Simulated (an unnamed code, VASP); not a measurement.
# Te2Pt (1T PtTe2 monolayer): VASP beside the unnamed code

One calculation is typed for both programs; each brings its own data sets. How far apart do they land? Of the first pair: The structure shown is the end of the unnamed-code relaxation below.

Main program and level: unnamed code; plane waves, with VASP 6.6.1 beside it; PBE.

### 1. The structure

The cell holds 3 atoms: 1 Pt and 2 Te. Its edges and angles: a = 4.021 Å, b = 4.021 Å, c = 16.160 Å, α = 90.0°, β = 90.0°, γ = 120.0°. As first built, before any earlier steps moved the atoms or strained the cell (in the runner's words): own sheet built from covalent radii; start for a relaxation. Vacuum lies along c.

### 2. The unnamed code: relaxation, PBE

The unnamed code runs on its default PAW (the set named soft_2) files.

This run makes the geometry at which the two programs are then compared.

Contents of input.yaml:

```yaml
crystal:
  lattice:
    - [4.0294582264, 0.0, 0.0]
    - [-2.0147291132, 3.4896131875, 0.0]
    - [0.0, 0.0, 16.16]
  atoms:
    - { symbol: Pt, position: [0.0, 0.0, 0.5] }
    - { symbol: Te, position: [0.3333333333, 0.6666666667, 0.5857990471] }
    - { symbol: Te, position: [0.6666666667, 0.3333333333, 0.4142009529] }
kpoints:
  mp_grid: { grid: [7, 7, 1] }
scf:
  occupations: { method: fermi_dirac, width: 0.05 }
  max_iter: 100
hamiltonian:
  xc: pbe
relax:
  adjacent_minimum: "off"
  f_tol: 0.01
  max_steps: 60
  cell: { fix: [c, alpha, beta] }
```

The run is started by

```console
$ dft run input.yaml --threads 4 --pin off --max-ram 10240MiB --backend cpu --events-out ev --progress --plain --runs-dir out
```

Numbers of over 12 decimals in the logs are rounded to 6 here.

Log:

```text
Engine: dft, aarch64-unknown-linux-gnu
Pseudopotentials: kind: paw
Pseudopotential: Pt, paw, valence charge 18, recommended cutoff 420 eV (normal), Pt.paw
Pseudopotential: Te, paw, valence charge 16, recommended cutoff 420 eV (normal), Te.paw
Functional definition: PBE
  parameter kappa = 0.804
  parameter beta = 0.066725
  exchange = pbe_x(kappa = kappa, mu = beta*pi^2/3)
  correlation = pbe_c(beta = beta)
Crystal: 3 atoms, lattice volume = 227.230 Å³
Basis set: ecut = 420 eV, 4471 PW (Γ), exchange–correlation on 54×54×240 points (8 copies of the dense FFT grid, shifted against one another)
Bands: 30, of which v1, the nominal top of the filled ones, is band 25 counted from 1 (24 counted from 0)
Symmetry: 12 space group operations
Space group: P-3m1 (ITA 164), of the structure as read, at distance tolerance 6.1e-5 Å
k-points: 8 of 49
Non-local potential: Pt, projectors of the file, l = 0: 3, l = 1: 2, l = 2: 2, l = 3: 1
Non-local potential: Te, projectors of the file, l = 0: 2, l = 1: 2, l = 2: 2, l = 3: 2
PAW form: soft (Blöchl's): semilocal exchange-correlation on the pseudo side does not see the compensation charge
PAW one-centre angular grid: Pt, 590 points (default); XC on 64 Gauss nodes
PAW one-centre angular grid: Te, 590 points (default); XC on 64 Gauss nodes
Initial density: superposition of atomic densities (neutral atoms: chi_scale 0, normalization atom), corrected by the library's trained network
Initial wavefunctions: pseudopotential atomic-orbital guess
Functional: x = pbe(κ = 0.804, μ = 0.219515), c = pbe(β = 0.066725)
SCF iter   1: F=—  HF=-26484.022425 eV  |F-HF|=—  |Δ(HF+E_count)|=         —  Δρ=1.98e-3  dr2=9.21e-3  ethr=1.77e-3  ⟨swp⟩=8.9  Hψ=1174  notcnv=0
preconditioner: auto → Resta (q_TF=auto, 2.120 Å⁻¹)  ε∞=3.0  [insulator: Δε(μ)=0.905 eV  Ē_g=8.245 eV  σ=0.050 eV  W_gap=1.00  n_scr=40 (ndim 8)  ℏωp=11.6 eV  f_vac=0.613  D(μ)=0.00/eV (n_scr^D=0)  ε∞_Penn≈3.0  vacuum switching on, ρ_ref=4.9e-3 e/Å³]
SCF iter   2: F=—  HF=-26484.022021 eV  |F-HF|=—  |Δ(HF+E_count)|=   4.04e-4  Δρ=1.06e-3  dr2=5.64e-3  ethr=1.84e-5  ⟨swp⟩=3.0  Hψ=594  notcnv=0  defer=1
SCF iter   3: F=—  HF=-26484.021397 eV  |F-HF|=—  |Δ(HF+E_count)|=   6.24e-4  Δρ=5.29e-4  dr2=5.03e-4  ethr=1.13e-5  ⟨swp⟩=2.0  Hψ=279  notcnv=0  defer=1
SCF iter   4: F=—  HF=-26484.021720 eV  |F-HF|=—  |Δ(HF+E_count)|=   3.23e-4  Δρ=1.06e-4  dr2=8.12e-5  ethr=1.01e-6  ⟨swp⟩=2.6  Hψ=372  notcnv=0  defer=1
SCF iter   5: F=—  HF=-26484.021752 eV  |F-HF|=—  |Δ(HF+E_count)|=   3.14e-5  Δρ=3.62e-5  dr2=3.63e-6  ethr=1.62e-7  ⟨swp⟩=2.0  Hψ=303  notcnv=0  defer=1
SCF iter   6: F=—  HF=-26484.021754 eV  |F-HF|=—  |Δ(HF+E_count)|=   2.33e-6  Δρ=7.06e-6  dr2=1.88e-7  ethr=7.25e-9  ⟨swp⟩=2.0  Hψ=328  notcnv=0  defer=1
SCF iter   7: F=-26484.021754 eV  HF=-26484.021754 eV  |F-HF|=6.89e-9  |Δ(HF+E_count)|=   2.63e-7  Δρ=2.09e-6  dr2=1.96e-8  ethr=2.00e-10  ⟨swp⟩=5.0  Hψ=838  notcnv=0
SCF 1 converged in 7 iterations: F = -26484.021754 eV  dr2 = 1.96e-8
  greatest PAW one-centre occupation: 1.000 electrons in one spin orbital (limit 2), on the Pt atom at site 0 (counted from 0), in its partial waves of l = 0
relax step   1: F+E_penalty+E_count = -26484.02175414 eV  Δ(F+E_penalty+E_count) = +0.000e0 eV  max|allowed force component| = 1.769e-3 eV/Å  Δτ_max = 0.0000 Å  P = -0.053 GPa  Ω = 227.230 Å³  fix = [c, alpha, beta]  reactions: c -0.003 GPa  (7 SCF iters, dr2 threshold 1.00e-7 eV, accepted)
[...]
relax step   2: F+E_penalty+E_count = -26484.02195866 eV  Δ(F+E_penalty+E_count) = -2.045e-4 eV  max|allowed force component| = 7.032e-3 eV/Å  Δτ_max = 0.0050 Å  P = +0.011 GPa  Ω = 226.258 Å³  energy of the carried Pulay correction = +8.102e-5 eV  fix = [c, alpha, beta]  reactions: c -0.014 GPa  (6 SCF iters, dr2 threshold 1.52e-8 eV, accepted)
[...]
relax step   3: F+E_penalty+E_count = -26484.02187618 eV  Δ(F+E_penalty+E_count) = +8.248e-5 eV  max|allowed force component| = 7.022e-3 eV/Å  Δτ_max = 0.0000 Å  P = +0.011 GPa  Ω = 226.258 Å³  fix = [c, alpha, beta]  reactions: c -0.014 GPa  stress off target by 2.34e-2 GPa on what of the cell is left free  SCF on the basis re-selected at this cell (its energy is not comparable with the rows above)  (6 SCF iters)
basis re-selected at this cell: Δ(F+E_penalty+E_count) = +8.248e-5 eV, ΔP = +0.000 GPa vs the last step (what re-selecting the basis moved, of the pressure what is left beyond the Pulay correction that the steps carried, after the strain that the cell walked since its last selection, with what the two solves' SCF thresholds leave and, on support functions, any second-order correction that the steps lacked; it is no m [...]
SCF converged after 6 iterations
Free energy (F): -26484.021876 eV
Harris-Foulkes:  -26484.021876 eV  (|F-HF|=4.73e-11)
Internal energy: -26484.021846 eV  (E = F + TS)
E sigma→0 (E₀):  -26484.021861 eV
Entropy (-TS):   -0.000030 eV (-0.010 meV/atom)
Fermi energy:    1.482464 eV
--- Per-component energies (eV) ---
  E_band       = -1300.854455
  E_kinetic    = 998.448488
  E_local      = -28129.190858  (includes V_loc(G=0)·N_el)
  E_nonlocal   = -421.761041
  E_hartree    = 13905.949907
  E_xc         = -510.159790
  E_vxc        = -510.778763  (∫ρ·V_xc dr)
  E_paw        = -18779.166516  (= ΣΔE_a)
  E_vpaw       = -1049.471942  (= ΣTr[D̂ρ^β])
  E_aug_tail   = -0.000126  (compensation charges beyond the density's cutoff)
  E_ewald      = 6451.858090
  E_smearing   = -0.000030  (= −TS)
  E_closure    = -0.000000  (closes the sum)
  Σ components = -26484.021876   (vs F -26484.021876, Δ=0.00e0)
--- Forces (eV/Å), atoms counted from 1 ---
  atom   1  Pt    -0.00000000     0.00000000     0.00000000
  atom   2  Te     0.00000000    -0.00000000    -0.00702212
  atom   3  Te    -0.00000000     0.00000000     0.00702212
  max |Σ_I F_I| component: 1.45e-19 eV/Å
--- Stress (GPa, compression-positive) ---
        0.023354       0.000000       0.000000
        0.000000       0.023354       0.000000
        0.000000       0.000000      -0.013798
  P = ⅓ Tr σ = 0.0110 GPa (0.110 kbar)
--- Relaxed structure (2 steps of the walk, 2 accepted, 1 SCFs on fresh bases) ---
  F+E_penalty+E_count = -26484.02187618 eV   max|allowed force component| = 7.022e-3 eV/Å   (the final SCF, on the basis selected at the relaxed cell)
  cell:  # Å, volume = 226.2575 Å³
    - [4.020828, 0.0, 0]
    - [-2.010414, 3.482139, 0]
    - [0, 0, 16.16]
  atoms:
    - { symbol: Pt, position: [0, 0, 0.5] }
    - { symbol: Te, position: [0.333333, 0.666667, 0.586107] }
    - { symbol: Te, position: [0.666667, 0.333333, 0.413893] }
```

It took 2 s on 4 threads of Arm Neoverse V2, shared host; peak memory 0.52 GiB.

### 3. VASP: single point, PBE, cell relaxed in part, pair 1

The same cell, functional, mesh and smearing now go to VASP, with its own data sets.

Lines of VASP's logs that name or quote its potential files are left out.

Contents of INCAR:

```
SYSTEM = Te2Pt
PREC = Accurate
ENCUT = 500
EDIFF = 1E-06
NELM = 120
ISMEAR = -1
SIGMA = 0.05
LREAL = .FALSE.
ALGO = Normal
GGA = PE
NBANDS = 17
LASPH = .TRUE.
LORBIT = 11
LWAVE = .FALSE.
LCHARG = .FALSE.
ISIF = 2
GGA_COMPAT = .FALSE.
EFERMI = MIDGAP
```

Contents of POSCAR:

```
Te2Pt
1.0
    4.0208283308      0.0000000000      0.0000000000
   -2.0104141654      3.4821394787      0.0000000000
    0.0000000000      0.0000000000     16.1600000000
Pt Te
1 2
Direct
    0.0000000000      0.0000000000      0.5000000000
    0.3333333333      0.6666666667      0.5861069047
    0.6666666667      0.3333333333      0.4138930953
```

Contents of KPOINTS:

```
Automatic mesh
0
Gamma
7 7 1
0 0 0
```

PAW data sets: Pt and Te (PBE family, release 64).

The run is started by

```console
$ mpirun -np 1 vasp_std
```

Log:

```text
[banner, memory and clock lines left out]
running    1 mpi-ranks, on    1 nodes
 distrk:  each k-point on    1 cores,    1 groups
 distr:  one band on    1 cores,    1 groups

 POSCAR found type information on POSCAR PtTe
 POSCAR found :  2 types and       3 ions
 LDA part: xc-table for (Slater+PW92), standard interpolation
 POSCAR, INCAR and KPOINTS ok, starting setup
 FFT: planning ... GRIDC
 FFT: planning ... GRID_SOFT
 FFT: planning ... GRID
 WAVECAR not read
 entering main loop
       N       E                     dE             d eps       ncg     rms          rms(c)
DAV:   1     0.137721883949E+03    0.13772E+03   -0.72798E+03   272   0.924E+02
DAV:   2    -0.206820755605E+01   -0.13979E+03   -0.13314E+03   378   0.164E+02
DAV:   3    -0.137358121580E+02   -0.11668E+02   -0.11549E+02   338   0.544E+01
DAV:   4    -0.139861685533E+02   -0.25036E+00   -0.25025E+00   399   0.872E+00
DAV:   5    -0.139885449681E+02   -0.23764E-02   -0.23764E-02   423   0.876E-01    0.114E+01
DAV:   6    -0.136475407225E+02    0.34100E+00   -0.27878E+00   283   0.144E+01    0.718E+00
DAV:   7    -0.135425065129E+02    0.10503E+00   -0.89502E-01   284   0.878E+00    0.300E+00
DAV:   8    -0.134952843789E+02    0.47222E-01   -0.97172E-02   343   0.288E+00    0.810E-01
DAV:   9    -0.134912374102E+02    0.40470E-02   -0.34857E-02   357   0.148E+00    0.260E-01
DAV:  10    -0.134913674606E+02   -0.13005E-03   -0.21211E-03   359   0.311E-01    0.225E-01
DAV:  11    -0.134914233069E+02   -0.55846E-04   -0.12355E-04   366   0.701E-02    0.122E-01
DAV:  12    -0.134913643904E+02    0.58917E-04   -0.14068E-04   342   0.108E-01    0.586E-02
DAV:  13    -0.134913778465E+02   -0.13456E-04   -0.41578E-05   301   0.323E-02    0.373E-02
DAV:  14    -0.134913892973E+02   -0.11451E-04   -0.24395E-06   276   0.997E-03    0.333E-02
DAV:  15    -0.134914045532E+02   -0.15256E-04   -0.45381E-06   319   0.126E-02    0.168E-02
DAV:  16    -0.134914186485E+02   -0.14095E-04   -0.48433E-06   307   0.728E-03    0.859E-03
DAV:  17    -0.134914261255E+02   -0.74770E-05   -0.11265E-06   270   0.806E-03    0.864E-03
DAV:  18    -0.134914403785E+02   -0.14253E-04   -0.70065E-07   244   0.537E-03    0.348E-03
DAV:  19    -0.134914440503E+02   -0.36718E-05   -0.16888E-07   278   0.326E-03    0.121E-03
DAV:  20    -0.134914454814E+02   -0.14311E-05   -0.11883E-07   255   0.244E-03    0.936E-04
DAV:  21    -0.134914460427E+02   -0.56133E-06   -0.27065E-08   262   0.609E-04
   1 F= -.13491446E+02 E0= -.13491430E+02  d E =-.318727E-04
```

Hardware: 1 MPI rank of Intel Xeon Platinum 8488C (Sapphire Rapids), shared host.

OUTCAR, selected parts (step 3):

```text
ion  position               nearest neighbor table
   1  0.000  0.000  0.500-   2 2.71   3 2.71   2 2.71   3 2.71   3 2.71   2 2.71
   2  0.333  0.667  0.586-   1 2.71   1 2.71   1 2.71   3 3.62   3 3.62   3 3.62
   3  0.667  0.333  0.414-   1 2.71   1 2.71   1 2.71   2 3.62   2 3.62   2 3.62

  LATTYP: Found a hexagonal cell.
 ALAT       =     4.0208283308
 C/A-ratio  =     4.0190723579

 Subroutine GETGRP returns: Found 12 space group operations
 (whereof 12 operations were pure point group operations)

The static configuration has the point symmetry D_3d.

 Found      8 irreducible k-points:

   k-points           NKPTS =      8   k-points in BZ     NKDIM =      8   number of bands    NBANDS=     17

   dimension x,y,z NGX =    30 NGY =   30 NGZ =  120
   dimension x,y,z NGXF=    60 NGYF=   60 NGZF=  240

   ENCUT  =  500.0 eV  36.75 Ry    6.06 a.u.   7.33  7.33 29.46*2*pi/ulx,y,z

   NELECT =      22.0000    total number of electrons

 k-points in reciprocal lattice and weights: Automatic mesh
   0.00000000  0.00000000  0.00000000       0.020
   0.14285714  0.00000000  0.00000000       0.122
   0.28571429  0.00000000  0.00000000       0.122
   0.42857143 -0.00000000  0.00000000       0.122
   0.14285714  0.14285714  0.00000000       0.122
   0.28571429  0.14285714  0.00000000       0.245
   0.42857143  0.14285714  0.00000000       0.122
   0.28571429  0.28571429  0.00000000       0.122

 average (electrostatic) potential at core
       1 -74.9965       2 -95.1501       3 -95.1501

 E-fermi :  -0.1759

 k-point     1 :       0.0000    0.0000    0.0000
  band No.  band energies     occupation
    ...
      7      -3.8501      2.00000
      8      -2.4559      2.00000
      9      -1.2211      2.00000
     10      -0.5721      1.99928
     11      -0.5721      1.99928
     12       1.7565      0.00000
     13       1.7565      0.00000
     14       3.1920      0.00000
     15       3.5302      0.00000
     16       4.2303      0.00000
    ...

 k-point     2 :       0.1429    0.0000    0.0000
  band No.  band energies     occupation
    ...
      7      -3.9376      2.00000
      8      -2.8451      2.00000
      9      -1.1786      2.00000
     10      -0.9007      2.00000
     11      -0.7809      1.99999
     12       0.6263      0.00000
     13       1.5132      0.00000
     14       3.6764      0.00000
     15       4.0409      0.00000
     16       4.2348      0.00000
    ...

 k-point     3 :       0.2857    0.0000    0.0000
  band No.  band energies     occupation
    ...
      7      -3.9774      2.00000
      8      -3.3271      2.00000
      9      -2.0927      2.00000
     10      -1.5193      2.00000
     11      -1.2218      2.00000
     12       0.3690      0.00004
     13       1.4076      0.00000
     14       3.0957      0.00000
     15       4.4524      0.00000
     16       4.6701      0.00000
    ...

  Total       -0.0741923     -0.0741923     -0.0901262     -0.0000000      0.0000000     -0.0000000
  in kB       -0.5253714     -0.5253714     -0.6382026     -0.0000000      0.0000000     -0.0000000
  external PRESSURE =      -0.5629818 kB  Pullay stress =       0.0000000 kB

  energy-cutoff  :      500.00
  volume of cell :      226.26
      direct lattice vectors                 reciprocal lattice vectors
     4.020828331  0.000000000  0.000000000     0.248704973  0.143589883  0.000000000
    -2.010414165  3.482139479  0.000000000     0.000000000  0.287179766  0.000000000
     0.000000000  0.000000000 16.160000000     0.000000000  0.000000000  0.061881188

 POSITION                                       TOTAL-FORCE (eV/Angst)
 -----------------------------------------------------------------------------------
      0.00000      0.00000      8.08000         0.000000      0.000000      0.000000
     -0.00000      2.32143      9.47149         0.000000      0.000000     -0.027146
      2.01041      1.16071      6.68851        -0.000000     -0.000000      0.027146
 -----------------------------------------------------------------------------------
    total drift:                               -0.000000      0.000000      0.000000

  FREE ENERGIE OF THE ION-ELECTRON SYSTEM (eV)
  ---------------------------------------------------
  free  energy   TOTEN  =       -13.4914460427 eV

  energy  without entropy=      -13.4914141701  energy(sigma->0) =      -13.49143011

 total charge
# of ion       s       p       d       tot
------------------------------------------
    1        0.665   0.644   8.035   9.344
    2        1.386   1.892   0.051   3.329
    3        1.386   1.892   0.051   3.329
--------------------------------------------------
tot          3.437   4.427   8.138  16.003

[... 3 further parts left out ...]
```

### 4. Comparison

Known differences besides the potentials themselves: the data sets hold 50 valence electrons in the unnamed code (on its default PAW (the set named soft_2) files) and 22 in VASP; the cutoff is 420 eV in the unnamed code and 500 eV in VASP; the unnamed code's pressure holds a Pulay correction, VASP's none. Total energies have different zeros and are not compared.

Compared:

```csv
quantity,unnamed code,VASP,difference
pressure (GPa),0.01,-0.06,+0.07
gap on the k mesh (eV),0.859,0.853,+0.006
```

The largest component of a force difference here is 20 meV/Å. A gap on the mesh is an upper bound, since the band edges may lie between its points; neither run holds spin-orbit coupling, which can move the band edges of a compound of Pt. Where the cell holds vacuum, a pressure given here is an average over it and none of the material.

### 5. The unnamed code: relaxation, PBE

The two programs are compared at the cell with which this relaxation starts, whose forces are those of its first step.

The structure compared here is the start of the unnamed-code relaxation; VASP solves that cell, so the two are compared at the walk's first step.

Contents of input.yaml:

```yaml
crystal:
  lattice:
    - [3.75928, 0.0, 0.0]
    - [-1.87964, 3.255632, 0.0]
    - [0.0, 0.0, 16.16]
  atoms:
    - { symbol: Pt, position: [0.0, 0.0, 0.5] }
    - { symbol: Te, position: [0.33333333, 0.66666667, 0.59783434] }
    - { symbol: Te, position: [0.66666667, 0.33333333, 0.40216566] }
kpoints:
  mp_grid: { grid: [5, 5, 1] }
scf:
  occupations: { method: fermi_dirac, width: 0.05 }
  max_iter: 100
hamiltonian:
  xc: pbe
relax:
  adjacent_minimum: "off"
  f_tol: 0.05
  max_steps: 40
  cell: { fix: [c, alpha, beta] }
```

The run is started by

```console
$ dft run input.yaml --threads 4 --pin off --max-ram 10240MiB --backend cpu --events-out ev --progress --plain --runs-dir out
```

Log:

```text
[...]
Crystal: 3 atoms, lattice volume = 197.780 Å³
Basis set: ecut = 420 eV, 3895 PW (Γ), exchange–correlation on 54×54×240 points (8 copies of the dense FFT grid, shifted against one another)
Bands: 30, of which v1, the nominal top of the filled ones, is band 25 counted from 1 (24 counted from 0)
Symmetry: 12 space group operations
[...]
k-points: 5 of 25
[...]
-0.000000      -0.000000       0.018913
  P = ⅓ Tr σ = 0.0169 GPa (0.169 kbar)
--- Relaxed structure (5 steps of the walk, 5 accepted, 1 SCFs on fresh bases) ---
[...]
cell:  # Å, volume = 227.2298 Å³
    - [4.029458, 0, 0]
    - [-2.014729, 3.489613, 0]
    - [0, 0, 16.16]
  atoms:
    - { symbol: Pt, position: [0, 0, 0.5] }
    - { symbol: Te, position: [0.333333, 0.666667, 0.585799] }
    - { symbol: Te, position: [0.666667, 0.333333, 0.414201] }
[key lines of the parts left out:]
SCF converged after 8 iterations
Free energy (F): -26483.967926 eV
Fermi energy:    1.418832 eV
```

It took 3.6 s on 4 threads of Arm Neoverse V2, shared host; peak memory 0.49 GiB.

### 6. VASP: single point, PBE, start cell, pair 2

The same cell, functional, mesh and smearing now go to VASP, with its own data sets.

Changes to INCAR since step 3:

```diff
@@ -2,3 +2,3 @@
 PREC = Accurate
-ENCUT = 500
+ENCUT = 400
 EDIFF = 1E-06
```

Contents of POSCAR:

```
Te2Pt
1.0
    3.7592800000      0.0000000000      0.0000000000
   -1.8796400000      3.2556320000      0.0000000000
    0.0000000000      0.0000000000     16.1600000000
Pt Te
1 2
Direct
    0.0000000000      0.0000000000      0.5000000000
    0.3333332821      0.6666665643      0.5978343441
    0.6666667179      0.3333334357      0.4021656559
```

Contents of KPOINTS:

```
Automatic mesh
0
Gamma
5 5 1
0 0 0
```

The run is started by

```console
$ mpirun -np 1 vasp_std
```

Log:

```text
[... set-up lines as in an earlier step ...]
 entering main loop
       N       E                     dE             d eps       ncg     rms          rms(c)
DAV:   1     0.123884622627E+03    0.12388E+03   -0.65744E+03   170   0.780E+02
DAV:   2    -0.413447453110E+01   -0.12802E+03   -0.12120E+03   219   0.163E+02
DAV:   3    -0.133714020271E+02   -0.92369E+01   -0.91330E+01   208   0.490E+01
DAV:   4    -0.135921231190E+02   -0.22072E+00   -0.22054E+00   234   0.810E+00
[...]
DAV:  19    -0.130979848893E+02   -0.90545E-05   -0.42597E-07   136   0.465E-03    0.258E-03
DAV:  20    -0.130979869939E+02   -0.21045E-05   -0.69423E-08   162   0.111E-03    0.154E-03
DAV:  21    -0.130979874903E+02   -0.49640E-06   -0.26123E-08   145   0.789E-04
   1 F= -.13097987E+02 E0= -.13089237E+02  d E =-.175001E-01
```

(Continued in part 2 of 2.)

[Lines on the potential files, build, host, timing and source positions are cut from VASP's logs without a mark.]

[Logs are printed without paths, hosts, clocks, repeated set-up lines and the standing remarks that a program may print on its own settings, such as how far it seeks lower states.]

[Hosts, paths, dates, database ids (printed as entryN), source tags and the programs' standing remarks are cut or masked in the printed files.]

[VASP runs that did not converge can be left out without a line of their own.]
